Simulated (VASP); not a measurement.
Data:

```
MnO2
1.0
    4.44442     0.00000     0.00000
    0.00000     4.44442     0.00000
    0.00000     0.00000     2.89575
Mn O
2 4
Direct
  0.00000   0.00000   0.00000
  0.50000   0.50000   0.50000
  0.30492   0.30492   0.00000
  0.69508   0.69508   0.00000
  0.19508   0.80492   0.50000
  0.80492   0.19508   0.50000
```

Method: PBE GGA, VASP's PBE PAW potentials (set 64) (plane waves; VASP 6.6.1). Settings: 400 eV cut-off, 5×5×7 Γ-centred mesh, Gaussian smearing of 0.27 eV, potentials Mn_pv O.

At this cut-off the stress carries a Pulay error, which pulls relaxed volumes low. Energy and stress use the plane-wave basis of the starting cell. The run has a spin-polarised start. Other spin orders were not tried in this run.

The ions, cell shape and volume are relaxed. Which structure does the run end with?

```
MnO2
1.0
    4.40558     0.00000     0.00000
    0.00000     4.40558     0.00000
    0.00000     0.00000     2.86535
Mn O
2 4
Direct
  0.00000   0.00000   0.00000
  0.50000   0.50000   0.50000
  0.30467   0.30467   0.00000
  0.69533   0.69533   0.00000
  0.19533   0.80467   0.50000
  0.80467   0.19533   0.50000
```
Space group P4_2/mnm (136), at a tolerance of 0.03 Å. The cell ends with 5.92 μB, on the sites 2.67 2.67 0.09 0.09 0.09 0.09 μB.

How do energy and volume change from the first to the last step?

The energy (σ→0) changes by -6.5 meV/atom and the volume by -2.8 %, in 5 ionic steps.

The structure comes from a computed database's MnO2 entry; how it stands against other phases isn't given here. This run relaxes it. Symmetry was kept, so distortions that lower it aren't found. The k-mesh is coarse (spacing up to 0.31 per Å, 2π included), so the numbers may not be converged in it. The run is one of a series of settings (EDIFFG = -0.01, IBRION = 2, ISIF = 3, NSW = 50 against the base run), some of them coarse on purpose.
